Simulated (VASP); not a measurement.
Calculation: PBE GGA, VASP's PBE PAW potentials (set 64) (plane waves; VASP).

Input for VASP

KPOINTS:
```
Automatic mesh
0
Gamma
9 9 5
0 0 0
```

**POSCAR**
```
MnAs
1
    1.9072440000    -3.1406900000     0.0000000000
    1.9072440000     3.1406900000     0.0000000000
    0.0000000000     0.0000000000     5.7573900000
Mn As
2 2
Direct
  0.0000000000   0.0000000000   0.5000000000
  0.0000000000   0.0000000000   0.0000000000
  0.3333330000   0.6666670000   0.2500000000
  0.6932610000   0.3599270000   0.7500000000
```

**INCAR**
```
! general
SYSTEM  = MnAs
PREC    = Accurate
ENCUT   = 400   ! plane-wave cut-off (eV)
LREAL   = .FALSE.   ! projection in real space or not
LASPH   = .TRUE.   ! aspherical one-centre terms

! electronic loop
EDIFF   = 1E-6   ! SCF stop (eV)
NELM    = 100   ! most electronic steps
ALGO    = Normal
LMAXMIX = 4   ! l cut-off of mixed one-centre charges

! smearing
ISMEAR  = 1   ! Methfessel-Paxton
SIGMA   = 0.1

! functional
GGA     = PE   ! PBE

! spin
ISPIN   = 1

! ions
ISIF    = 2   ! forces and stress, cell fixed

! output
LWAVE   = .FALSE.
LCHARG  = .FALSE.
LORBIT  = 10
```

POTCAR, in this order: Mn_pv As (PBE.64 set). Program: vasp_std.

The resulting files:

OSZICAR:
```
       N       E                     dE             d eps       ncg     rms          rms(c)
DAV:   1     0.280834798725E+03    0.28083E+03   -0.18017E+04  6404   0.145E+03
DAV:   2    -0.881263191909E+01   -0.28965E+03   -0.28435E+03  5466   0.411E+02
DAV:   3    -0.293688809595E+02   -0.20556E+02   -0.20192E+02  7402   0.105E+02
DAV:   4    -0.298909278486E+02   -0.52205E+00   -0.51401E+00  6206   0.156E+01
DAV:   5    -0.299048521386E+02   -0.13924E-01   -0.13878E-01  6696   0.268E+00    0.178E+01
DAV:   6    -0.364626998545E+02   -0.65578E+01   -0.12766E+02  6716   0.883E+01    0.335E+01
DAV:   7    -0.263737810898E+02    0.10089E+02   -0.78810E+01  6550   0.652E+01    0.373E+00
DAV:   8    -0.264366961112E+02   -0.62915E-01   -0.20130E+00  5832   0.806E+00    0.166E+00
DAV:   9    -0.264221597353E+02    0.14536E-01   -0.17065E-01  7230   0.282E+00    0.595E-01
DAV:  10    -0.264227487112E+02   -0.58898E-03   -0.85669E-03  6844   0.898E-01    0.126E-01
DAV:  11    -0.264226838815E+02    0.64830E-04   -0.12679E-03  6900   0.344E-01    0.485E-02
DAV:  12    -0.264226698223E+02    0.14059E-04   -0.10957E-04  7002   0.653E-02    0.161E-02
DAV:  13    -0.264226721863E+02   -0.23641E-05   -0.13065E-05  6300   0.210E-02    0.792E-03
DAV:  14    -0.264226712668E+02    0.91958E-06   -0.18038E-06  4110   0.863E-03
   1 F= -.26422671E+02 E0= -.26422566E+02  d E =-.316850E-03
```

File OUTCAR:
```
------------------------ aborting loop because EDIFF is reached ----------------------------------------
  FORCE on cell =-STRESS in cart. coord.  units (eV):
  Direction    XX          YY          ZZ          XY          YZ          ZX
  --------------------------------------------------------------------------------------
  Total       -9.3771828     -7.9026761     -9.4606313      0.3690485      0.0000000      0.0000000
  in kB     -217.8191167   -183.5683440   -219.7575102      8.5724904      0.0000000      0.0000000
  external PRESSURE =    -207.0483237 kB  Pullay stress =       0.0000000 kB
  volume of cell :       68.97
      direct lattice vectors                 reciprocal lattice vectors
     1.907244000 -3.140690000  0.000000000     0.262158381 -0.159200685  0.000000000
     1.907244000  3.140690000  0.000000000     0.262158381  0.159200685  0.000000000
     0.000000000  0.000000000  5.757390000     0.000000000  0.000000000  0.173689814
 POSITION                                       TOTAL-FORCE (eV/Angst)
 -----------------------------------------------------------------------------------
      0.00000      0.00000      2.87870         0.080296      0.028285     -0.021595
      0.00000      0.00000      0.00000         0.080296      0.028285      0.021595
      1.90724      1.04690      1.43935         0.131241     -0.173825      0.000000
      2.00869     -1.04690      4.31804        -0.291833      0.117255      0.000000
 -----------------------------------------------------------------------------------
    total drift:                               -0.000139     -0.000008     -0.000000
  FREE ENERGIE OF THE ION-ELECTRON SYSTEM (eV)
  ---------------------------------------------------
  free  energy   TOTEN  =       -26.4226712668 eV

  energy  without entropy=      -26.4223544172  energy(sigma->0) =      -26.42256565

 total charge

# of ion       s       p       d       tot
------------------------------------------
    1        0.257   6.205   5.152  11.615
    2        0.257   6.205   5.152  11.615
    3        1.210   1.441   0.057   2.709
    4        1.211   1.443   0.058   2.712
--------------------------------------------------
tot          2.935  15.295  10.420  28.651
```
(Selected blocks of OUTCAR.)

The compound is MnAs in the NiAs type structure. The cell was not relaxed at this level, atoms are displaced from their ideal sites. The run is one of a series of settings (ISPIN = 1, the spin start removed against the base run), some of them coarse on purpose. The run is not spin-polarised, so no magnetic state was tried.
